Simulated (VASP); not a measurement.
All values below come from PBEsol GGA, VASP's PBE PAW potentials (set 64) (plane waves; VASP).

The input files of a VASP run:

INCAR:
```
! general
SYSTEM =TlBr
PREC   =Accurate
ENCUT  =480
LREAL  =F
LASPH  =T

! electronic loop
EDIFF  =1E-7
NELM   =100
ALGO   =Normal
LMAXMIX=4

! smearing
ISMEAR =0
SIGMA  =0.05

! functional
GGA    =PS

! ions
ISIF   =2

! output
LWAVE  =F
LCHARG =F
```

### POSCAR
```
TlBr
1
    3.9104678260    -0.0000000000    -0.0000000000
   -0.0000000000     3.9104678260    -0.0000000000
    0.0000000000    -0.0000000000     3.9104678260
Tl Br
1 1
Direct
  0.0000000000   0.0000000000   0.0000000000
  0.5000000000   0.5127861939   0.5000000000
```

KPOINTS:
```
Automatic mesh
0
Gamma
6 6 6
0 0 0
```

POTCAR, in this order: Tl_d Br (PBE.64 set). Program: vasp_std.

What VASP printed:

### OUTCAR
```
 ion  position               nearest neighbor table
   1  0.000  0.000  0.000-   2 3.36   2 3.36   2 3.36   2 3.36   2 3.42   2 3.42   2 3.42   2 3.42
  LATTYP: Found a simple cubic cell.
 ALAT       =     3.9104678260
 Subroutine PRICEL returns:
 Original cell was already a primitive cell.
 Subroutine GETGRP returns: Found  8 space group operations
The static configuration has the point symmetry C_4v.
The dynamic configuration has the point symmetry C_4v.
 Subroutine INISYM returns: Found  8 space group operations
 Subroutine IBZKPT returns following result:
 Found     40 irreducible k-points:

 Following reciprocal coordinates:
            Coordinates               Weight
  0.000000  0.000000  0.000000      1.000000
  0.166667  0.000000  0.000000      4.000000
  0.000000  0.166667  0.000000      2.000000
  0.333333  0.000000  0.000000      4.000000
  0.000000  0.333333  0.000000      2.000000
  0.500000  0.000000  0.000000      2.000000
  0.000000  0.500000  0.000000      1.000000
  0.166667  0.166667  0.000000      8.000000
  0.166667  0.000000  0.166667      4.000000
  0.333333  0.166667  0.000000      8.000000
  0.000000  0.333333  0.166667      8.000000
  0.166667  0.000000  0.333333      8.000000
  0.500000  0.166667  0.000000      4.000000
  0.000000  0.500000  0.166667      4.000000
  0.166667  0.000000  0.500000      4.000000
  0.333333  0.333333  0.000000      8.000000
  0.333333  0.000000  0.333333      4.000000
  0.500000  0.333333  0.000000      4.000000
  0.000000  0.500000  0.333333      4.000000
  0.333333  0.000000  0.500000      4.000000
  0.500000  0.500000  0.000000      2.000000
  0.500000  0.000000  0.500000      1.000000
  0.166667  0.166667  0.166667      8.000000
  0.333333  0.166667  0.166667     16.000000
  0.166667  0.333333  0.166667      8.000000
  0.500000  0.166667  0.166667      8.000000
  0.166667  0.500000  0.166667      4.000000
  0.333333  0.333333  0.166667     16.000000
  0.333333  0.166667  0.333333      8.000000
  0.500000  0.333333  0.166667      8.000000
  0.166667  0.500000  0.333333      8.000000
  0.333333  0.166667  0.500000      8.000000
  0.500000  0.500000  0.166667      4.000000
  0.500000  0.166667  0.500000      2.000000
  0.333333  0.333333  0.333333      8.000000
  0.500000  0.333333  0.333333      8.000000
  0.333333  0.500000  0.333333      4.000000
  0.500000  0.500000  0.333333      4.000000
  0.500000  0.333333  0.500000      2.000000
  0.500000  0.500000  0.500000      1.000000
   k-points           NKPTS =     40   k-points in BZ     NKDIM =     40   number of bands    NBANDS=     14
   number of dos      NEDOS =    301   number of ions     NIONS =      2
   total plane-waves  NPLWV =  21952
   dimension x,y,z NGX =    28 NGY =   28 NGZ =   28
   dimension x,y,z NGXF=    56 NGYF=   56 NGZF=   56
   ions per type =               1   1
   PREC   = accura    normal or accurate (medium, high low for compatibility)
   ISTART =      0    job   : 0-new  1-cont  2-samecut
   ICHARG =      2    charge: 1-file 2-atom 10-const
   ISPIN  =      1    spin polarized calculation?
   LNONCOLLINEAR =      F non collinear calculations
   LSORBIT =      F    spin-orbit coupling
   INIWAV =      1    electr: 0-lowe 1-rand  2-diag
   ENCUT  =  480.0 eV  35.28 Ry    5.94 a.u.   6.99  6.99  6.99*2*pi/ulx,y,z
   NELM   =    100;   NELMIN=  2; NELMDL= -5     # of ELM steps
   EDIFF  = 0.1E-06   stopping-criterion for ELM
   LREAL  =      F    real-space projection
   NLSPLINE    = F    spline interpolate recip. space projectors
   LMAXMIX     =    4 max onsite mixed and CHGCAR
   VOSKOWN=      0    Vosko Wilk Nusair interpolation
...
```

**OSZICAR**
```
       N       E                     dE             d eps       ncg     rms          rms(c)
DAV:   1     0.942476940488E+02    0.94248E+02   -0.96678E+03  1168   0.117E+03
DAV:   2    -0.275309803812E+01   -0.97001E+02   -0.94310E+02  1420   0.246E+02
DAV:   3    -0.621945480611E+01   -0.34664E+01   -0.34608E+01  1204   0.424E+01
DAV:   4    -0.623776943532E+01   -0.18315E-01   -0.18314E-01  1342   0.380E+00
DAV:   5    -0.623793137312E+01   -0.16194E-03   -0.16194E-03  1258   0.344E-01    0.324E+00
DAV:   6    -0.604950659074E+01    0.18842E+00   -0.34086E-01  1238   0.352E+00    0.188E+00
DAV:   7    -0.603074582324E+01    0.18761E-01   -0.10366E-01  1168   0.170E+00    0.926E-01
DAV:   8    -0.603033899585E+01    0.40683E-03   -0.12519E-02  1204   0.860E-01    0.143E-01
DAV:   9    -0.603016878365E+01    0.17021E-03   -0.91035E-04  1312   0.204E-01    0.564E-02
DAV:  10    -0.603022553101E+01   -0.56747E-04   -0.15132E-04  1192   0.748E-02    0.146E-02
DAV:  11    -0.603022143209E+01    0.40989E-05   -0.22419E-05  1174   0.355E-02    0.414E-03
DAV:  12    -0.603022172944E+01   -0.29735E-06   -0.17003E-06  1234   0.948E-03    0.152E-03
DAV:  13    -0.603022172977E+01   -0.32719E-09   -0.79992E-08   740   0.215E-03
   1 F= -.60302217E+01 E0= -.60302217E+01  d E =-.716014E-13
```

OUTCAR:
```
------------------------ aborting loop because EDIFF is reached ----------------------------------------
  FORCE on cell =-STRESS in cart. coord.  units (eV):
  Direction    XX          YY          ZZ          XY          YZ          ZX
  --------------------------------------------------------------------------------------
  Total        0.0354741      0.0367345      0.0354741      0.0000000      0.0000000     -0.0000000
  in kB        0.9504650      0.9842334      0.9504650      0.0000000      0.0000000     -0.0000000
  external PRESSURE =       0.9617211 kB  Pullay stress =       0.0000000 kB
  volume of cell :       59.80
      direct lattice vectors                 reciprocal lattice vectors
     3.910467826  0.000000000  0.000000000     0.255723879  0.000000000  0.000000000
     0.000000000  3.910467826  0.000000000     0.000000000  0.255723879  0.000000000
     0.000000000  0.000000000  3.910467826     0.000000000  0.000000000  0.255723879
 POSITION                                       TOTAL-FORCE (eV/Angst)
 -----------------------------------------------------------------------------------
      0.00000      0.00000      0.00000         0.000000      0.016989     -0.000000
      1.95523      2.00523      1.95523        -0.000000     -0.016989      0.000000
 -----------------------------------------------------------------------------------
    total drift:                                0.000000      0.000094     -0.000001
  FREE ENERGIE OF THE ION-ELECTRON SYSTEM (eV)
  ---------------------------------------------------
  free  energy   TOTEN  =        -6.0302217298 eV

  energy  without entropy=       -6.0302217298  energy(sigma->0) =       -6.03022173
```
(Selected blocks of OUTCAR.)

The compound is TlBr in the CsCl type structure. This cell was strained or had an atom moved on purpose.
